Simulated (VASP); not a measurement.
# SrIr2 (P6/mmm) in VASP: notebook

Runs on SrIr2. Level: PBE. Tasks: single point, relaxation of cell and atoms.

All numbers are computed with VASP 6.6.1; they aren't measurements. Logs are shortened: lines on timing, memory, paths and dates and some standing lists are left out, and cuts for length are marked.

### Step 1. The cell of the first run

Symmetry: P6/mmm, No. 191, hexagonal system. The conventional cell has a = 4.231 Å, b = 4.231 Å, c = 4.684 Å, α = 90.00°, β = 90.00°, γ = 120.00°. Within 4.4 Å of Sr (site symmetry 6/mmm) lie 12 Ir at 3.38 Å and 6 Sr at 4.23 Å. Ir (site symmetry -6m2) has 3 Ir at 2.44 Å within 3.2 Å.

The cell was built from a structure type or drawn by symmetry, and may not be a known phase.

### Step 2. Single point, PBE

Input file INCAR:

```
SYSTEM = SrIr2
  ALGO = Normal
  EDIFF = 1E-7
  ENCUT = 520
  GGA = PE
  ISIF = 2
  ISMEAR = 0
  LASPH = .TRUE.
  LCHARG = .FALSE.
  LREAL = .FALSE.
  LWAVE = .FALSE.
  NBANDS = 21
  NELM = 100
  PREC = Accurate
  SIGMA = 0.1
```

Input file KPOINTS:

```
k-points
0
G
  12 12 10
  0 0 0
```

Input file POSCAR:

```
SrIr2
1.0
    4.2308354610      0.0000000000      0.0000000000
   -2.1154177305      3.6640109885      0.0000000000
    0.0000000000      0.0000000000      4.6844444957
Sr Ir
1 2
Direct
    0.0000000000      0.0000000000      0.0000000000
    0.6666666667      0.3333333333      0.5000000000
    0.3333333333      0.6666666667      0.5000000000
```

Potentials or basis: VASP PAW PBE potentials, release 64 (Sr_sv, Ir).

Command:

```sh
$ cat potpaw_PBE.64/Sr_sv/POTCAR potpaw_PBE.64/Ir/POTCAR > POTCAR
$ mpirun -np 1 vasp_std > vasp.out
```

OUTCAR:

```text
SYSTEM = SrIr2
   EDIFF = 1E-7
   ENCUT = 520
   GGA = PE
   ISIF = 2
   ISMEAR = 0
   LASPH = .TRUE.
   LREAL = .FALSE.
   NELM = 100
   PREC = Accurate

 ion  position               nearest neighbor table
   1  0.000  0.000  0.000-   2 3.38   3 3.38   2 3.38   3 3.38   2 3.38   2 3.38   3 3.38   3 3.38
                             2 3.38   2 3.38   3 3.38   3 3.38
   2  0.667  0.333  0.500-   3 2.44   3 2.44   3 2.44   1 3.38   1 3.38   1 3.38   1 3.38   1 3.38
                             1 3.38
   3  0.333  0.667  0.500-   2 2.44   2 2.44   2 2.44   1 3.38   1 3.38   1 3.38   1 3.38   1 3.38
                             1 3.38

  LATTYP: Found a hexagonal cell.
 ALAT       =     4.2308354610
 C/A-ratio  =     1.1072150025

  Lattice vectors:

 A1 = (   4.2308354610,   0.0000000000,   0.0000000000)
 A2 = (  -2.1154177305,   3.6640109885,   0.0000000000)
 A3 = (   0.0000000000,   0.0000000000,   4.6844444957)

Analysis of symmetry for initial positions (statically):
=====================================================================
 Subroutine PRICEL returns:
 Original cell was already a primitive cell.

 Routine SETGRP: Setting up the symmetry group for a
 hexagonal supercell.

 Subroutine GETGRP returns: Found 24 space group operations
 (whereof 24 operations were pure point group operations)
 out of a pool of 24 trial point group operations.

The static configuration has the point symmetry D_6h.

Analysis of symmetry for dynamics (positions and initial velocities):
=====================================================================
 Subroutine PRICEL returns:
 Original cell was already a primitive cell.

 Routine SETGRP: Setting up the symmetry group for a
 hexagonal supercell.

 Subroutine GETGRP returns: Found 24 space group operations
 (whereof 24 operations were pure point group operations)
 out of a pool of 24 trial point group operations.

The dynamic configuration has the point symmetry D_6h.

 Subroutine INISYM returns: Found 24 space group operations
 (whereof 24 operations are pure point group operations),
 and found     1 'primitive' translations

----------------------------------------------------------------------------------------

                                     Primitive cell

  volume of cell :      72.6175
[... 86 lines left out ...]
   LNONCOLLINEAR =      F non collinear calculations
   LSORBIT =      F    spin-orbit coupling
   LASPH  =      T    aspherical Exc in radial PAW
   ENCUT  =  520.0 eV  38.22 Ry    6.18 a.u.   7.87  7.87  8.71*2*pi/ulx,y,z
   NELM   =    100;   NELMIN=  2; NELMDL= -5     # of ELM steps
   EDIFF  = 0.1E-06   stopping-criterion for ELM
   LREAL  =      F    real-space projection
   EDIFFG = 0.1E-05   stopping-criterion for IOM
   NSW    =      0    number of steps for IOM
   IBRION =     -1    ionic relax: 0-MD 1-quasi-New 2-CG
   NFREE  =      0    steps in history (QN), initial steepest desc. (CG)
   ISIF   =      2    stress and relaxation
   ISYM   =      2    0-nonsym 1-usesym 2-fastsym
   POTIM  = 0.5000    time-step for ionic-motion
   TEBEG  =    0.0;   TEEND  =   0.0 temperature during run
   PSTRESS=    0.0 pullay stress
   NELECT =      28.0000    total number of electrons
   NUPDOWN=      -1.0000    fix difference up-down
   EMIN   =  10.00;   EMAX   =-10.00  energy-range for DOS
   EFERMI =   0.00;   METHOD = LEGACY
   ISMEAR =     0;   SIGMA  =   0.10  broadening in eV -4-tet -1-fermi 0-gaus
   EFERMI_NEDOS =   21; number of points for ismear=-14 and -15
   IALGO  =     38    algorithm
   IMIX   =      4    mixing-type and parameters
     AMIX     =   0.40;   BMIX     =  1.00
     AMIX_MAG =   1.60;   BMIX_MAG =  1.00
  volume/ion in A,a.u.               =      24.21       163.35
  Fermi-wavevector in a.u.,A,eV,Ry     =   1.191554  2.251711 19.317574  1.419802
  Thomas-Fermi vector in A             =   2.327613
   LORBIT       =      0    0 simple, 1 ext, 2 COOP (PROOUT), +10 PAW based schemes
   GGA     = PE    functional components
   LHFCALC =     F    Hartree Fock is set to
   AEXX    =    0.0000 exact exchange contribution
   IVDW    =     0    specifies the selected vdW correction
   LEPSILON=     F    determine dielectric tensor
   LRPA    =     F    only Hartree local field effects (RPA)
 non-spin polarized calculation
 Gauss-broadening in eV      SIGMA  =   0.10
  energy-cutoff  :      520.00
  volume of cell :       72.62
 maximum number of plane-waves:      1972
 NGX is ok and might be reduce to    32
   NGX = 15   NGY = 15   NGZ = 17

 number of electron      27.9999998 magnetization

 Free energy of the ion-electron system (eV)
  ---------------------------------------------------
  ext. energy  EPLUGINS =         0.00000000
  ---------------------------------------------------
  free energy    TOTEN  =       -19.78569086 eV

  energy without entropy =      -19.76569484  energy(sigma->0) =      -19.77569285

 E-fermi :   4.2512     XC(G=0): -10.4657

 val. band max:        4.2306101595   @ k =   0.3333   0.2500   0.3000
 cond. band min:       4.2550718040   @ k =   0.2500   0.2500   0.1000
 fundamental gap:      0.0244616445
 Fermi energy:         4.2511952481

 k-point     1 :       0.0000    0.0000    0.0000
  band No.  band energies     occupation
      1     -30.3435      2.00000
      2     -12.3486      2.00000
      3     -12.3486      2.00000
      4     -12.3278      2.00000
      5      -2.7155      2.00000
      6       0.3789      2.00000
[... 565 lines left out ...]
     20      10.4977      0.00000
     21      10.4993      0.00000

 [... further k-points ...]

------------------------ aborting loop because EDIFF is reached ----------------------------------------

  FORCE on cell =-STRESS in cart. coord.  units (eV):
  Direction    XX          YY          ZZ          XY          YZ          ZX
  --------------------------------------------------------------------------------------
  -------------------------------------------------------------------------------------
  Total       -0.0448555     -0.0448555      0.0101125      0.0000000     -0.0000000      0.0000000
  in kB       -0.9896581     -0.9896581      0.2231152      0.0000000     -0.0000000      0.0000000
  external PRESSURE =      -0.5854003 kB  Pullay stress =       0.0000000 kB

 VOLUME and BASIS-vectors are now :
 -----------------------------------------------------------------------------
  energy-cutoff  :      520.00
  volume of cell :       72.62
      direct lattice vectors                 reciprocal lattice vectors
     4.230835461  0.000000000  0.000000000     0.236359936  0.136462473  0.000000000
    -2.115417730  3.664010988  0.000000000     0.000000000  0.272924946  0.000000000
     0.000000000  0.000000000  4.684444496     0.000000000  0.000000000  0.213472483

 POSITION                                       TOTAL-FORCE (eV/Angst)
 -----------------------------------------------------------------------------------
      0.00000      0.00000      0.00000         0.000000     -0.000000      0.000000
      2.11542      1.22134      2.34222        -0.000000      0.000000      0.000000
     -0.00000      2.44267      2.34222         0.000000     -0.000000      0.000000
 -----------------------------------------------------------------------------------
    total drift:                                0.000000     -0.000000      0.000000

  FREE ENERGIE OF THE ION-ELECTRON SYSTEM (eV)
  ---------------------------------------------------
  free  energy   TOTEN  =       -19.7856908629 eV

  energy  without entropy=      -19.7656948373  energy(sigma->0) =      -19.77569285
```

stdout:

```text
POSCAR found type information on POSCAR SrIr
 POSCAR found :  2 types and       3 ions
 scaLAPACK will be used
 LDA part: xc-table for (Slater+PW92), standard interpolation
 POSCAR, INCAR and KPOINTS ok, starting setup
 FFT: planning ... GRIDC
 FFT: planning ... GRID_SOFT
 FFT: planning ... GRID
 WAVECAR not read
 entering main loop
```

It took 95 s on 1 thread of Intel Xeon Platinum 8488C (Sapphire Rapids), shared host; peak memory 0.31 GiB.

Results:

| Quantity | Value |
| --- | --- |
| Free energy | -19.7857 eV |
| Pressure | -0.1 GPa |
| Band gap on the k mesh | zero (bands 14 and 15 overlap by 1.02 eV) |

Stress tensor (GPa, compression positive):
```
-0.10  0.00  0.00
 0.00 -0.10  0.00
 0.00  0.00  0.02
```

Levels at points of the mesh, in eV from the Fermi level:
| k point | band 12 | band 13 | band 14 | band 15 | band 16 | band 17 |
| --- | --- | --- | --- | --- | --- | --- |
| (0.00, 0.00, 0.00) | -2.62 | -0.71 | -0.67 | -0.67 | 2.46 | 3.37 |
| (0.50, 0.00, 0.00) | -1.71 | -1.68 | 0.28 | 0.52 | 2.16 | 3.29 |
| (0.00, 0.00, 0.50) | -2.47 | -1.87 | -0.38 | -0.38 | -0.32 | 4.84 |
| (0.50, 0.00, 0.50) | -1.19 | -1.09 | 0.18 | 0.57 | 1.67 | 1.97 |

Caveat: spin-orbit coupling is left out, which moves the levels of the heavy elements.

### Step 3. Relaxation of cell and atoms, PBE

Input file INCAR:

```
  PREC = Accurate
  ENCUT = 600
  EDIFF = 1E-7
  ISMEAR = 0
  SIGMA = 0.1
  LREAL = False
  LASPH = True
  NELM = 100
  ALGO = Normal
  ISIF = 3
  LWAVE = False
  LCHARG = False
  GGA = PE
  IBRION = 2
  NSW = 100
  EDIFFG = -0.01
```

Input file KPOINTS:

```
Automatic mesh
0
Gamma
  12 12 10
```

Input file POSCAR:

```
SrIr2
1.0
    4.2362711750      0.0000000000      0.0000000000
   -2.1181355875      3.6687184548      0.0000000000
    0.0000000000      0.0000000000      4.6714038696
Sr Ir
1 2
Direct
    0.0000000000      0.0000000000      0.0000000000
    0.6666666667      0.3333333333      0.5000000000
    0.3333333333      0.6666666667      0.5000000000
```

Potentials or basis: VASP PAW PBE potentials, release 64 (Sr_sv, Ir).

Command:

```sh
$ cat potpaw_PBE.64/Sr_sv/POTCAR potpaw_PBE.64/Ir/POTCAR > POTCAR
$ mpirun -np 1 vasp_std > vasp.out
```

Run time: 7.1 min. Hardware: 1 thread of Intel Xeon Platinum 8488C (Sapphire Rapids), shared host; peak memory 0.36 GiB.

Results (log left out):

| Property | Result |
| --- | --- |
| Free energy | -19.7857 eV |
| Relaxed volume | 24.21 Å³/atom |
| Relaxed cell | a = 4.230 Å, b = 4.230 Å, c = 4.688 Å, α = 90.00°, β = 90.00°, γ = 120.00° |
| Space group after relaxing (to 0.1 Å) | P6/mmm (No. 191) |
| Energy gained by relaxing | 0.2 meV/atom |
| Ionic steps | 5 |
| Pressure after relaxing | 0.0 GPa |
| Band gap on the k mesh | zero (bands 14 and 15 overlap by 1.02 eV) |

The path:
```tsv
step	energy change (eV)	largest force (eV/Å)	pressure (GPa)	volume (Å³)
1	0.0000	0.0000	-0.22	72.60
2	0.0002	0.0000	0.60	72.25
3	-0.0003	0.0000	0.15	72.45
4	-0.0005	0.0000	0.04	72.59
5	-0.0005	0.0000	0.01	72.63
```

Final structure:
```
CELL_PARAMETERS angstrom
4.22961 0.00000 0.00000
-2.11480 3.66295 0.00000
0.00000 0.00000 4.68796
ATOMIC_POSITIONS crystal
Sr 0.00000 0.00000 0.00000
Ir 0.66667 0.33333 0.50000
Ir 0.33333 0.66667 0.50000
```

Levels at points of the mesh, in eV from the Fermi level:
| k point | band 10 | band 11 | band 12 | band 13 | band 14 | band 15 | band 16 | band 17 | band 18 |
| --- | --- | --- | --- | --- | --- | --- | --- | --- | --- |
| (0.00, 0.00, 0.00) | -2.79 | -2.62 | -2.62 | -0.71 | -0.67 | -0.67 | 2.45 | 3.37 | 3.44 |
| (0.50, 0.00, 0.00) | -2.72 | -2.55 | -1.71 | -1.69 | 0.28 | 0.52 | 2.16 | 3.28 | 3.69 |
| (0.00, 0.00, 0.50) | -2.75 | -2.75 | -2.48 | -1.88 | -0.38 | -0.38 | -0.33 | 4.83 | 5.02 |
| (0.50, 0.00, 0.50) | -2.18 | -1.63 | -1.19 | -1.09 | 0.19 | 0.57 | 1.67 | 1.97 | 2.25 |

Caveat: spin-orbit coupling is left out, which moves the levels of the heavy elements.
